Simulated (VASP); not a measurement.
```
Bi2S3
1.0
   11.59359     0.00000     0.00000
    0.00000     3.99779     0.00000
    0.00000     0.00000    11.16062
Bi S
8 12
Direct
  0.01908   0.25400   0.32807
  0.98328   0.75124   0.67307
  0.48090   0.74611   0.82541
  0.51606   0.25127   0.17334
  0.15730   0.75298   0.03299
  0.84343   0.25094   0.96907
  0.34578   0.24533   0.53299
  0.65526   0.75143   0.46894
  0.45343   0.74428   0.37022
  0.55136   0.25378   0.62882
  0.04730   0.24510   0.87125
  0.95150   0.75108   0.12693
  0.12111   0.75016   0.44389
  0.87937   0.24904   0.55472
  0.37808   0.24081   0.94381
  0.62043   0.75224   0.05890
  0.71036   0.25081   0.30833
  0.28845   0.74830   0.68928
  0.78741   0.75566   0.80706
  0.21012   0.25545   0.19290
```

Computed with PBE GGA, VASP's PBE PAW potentials (set 64) (plane waves; VASP). Numerical set-up: LREAL = Auto, 300 eV cut-off, 1×3×2 Γ-centred mesh, Gaussian smearing of 0.010 eV, potentials Bi_d S.

At this cut-off the stress carries a Pulay error, which pulls relaxed volumes low.

Task: The ions, cell shape and volume are relaxed. Give the cell that the relaxation ends in.

Result: 
```
Bi2S3
1.0
   11.78712    -0.01744     0.00027
   -0.00607     4.02990     0.00023
   -0.00028     0.00073    11.06202
Bi S
8 12
Cartesian
  0.24519   1.01265   3.62032
 11.53532   3.01149   7.44241
  5.64031   3.00911   9.15132
  6.14103   0.99222   1.91148
  1.82198   3.03610   0.36174
  9.95651   0.99196  10.70120
  4.06420   0.98436   5.89195
  7.71823   3.01420   5.16999
  5.33090   3.00819   4.07542
  6.45206   0.99257   6.98564
  0.55688   1.01364   9.60722
 11.22182   3.01191   1.45702
  1.45999   3.03141   4.93048
 10.31974   0.99431   6.13318
  4.42697   0.99025  10.46202
  7.35438   3.01049   0.60006
  8.38063   0.99831   3.42844
  3.40134   3.00277   7.63291
  9.29604   3.00849   8.96011
  2.48417   1.01742   2.10221
```
Space group P2_1/c (14), at a tolerance of 0.03 Å. Without the starting displacements the phase is Pnma (62). The lower symmetry is probably left over from them, and is no evidence of a real distortion.

Task: How do energy and volume change from the first to the last step?

Result: The energy (σ→0) changes by -4.7 meV/atom and the volume by +1.6 %, in 27 ionic steps.

The structure comes from a computed database's Bi2S3 entry. In the starting cell atoms are displaced from their ideal sites. This run relaxes it. The k-mesh is coarse (spacing up to 0.53 per Å, 2π included), so the numbers may not be converged in it. The run is one of a series of settings (EDIFFG = -0.01, IBRION = 2, ISIF = 3, NSW = 50 against the base run), some of them coarse on purpose.
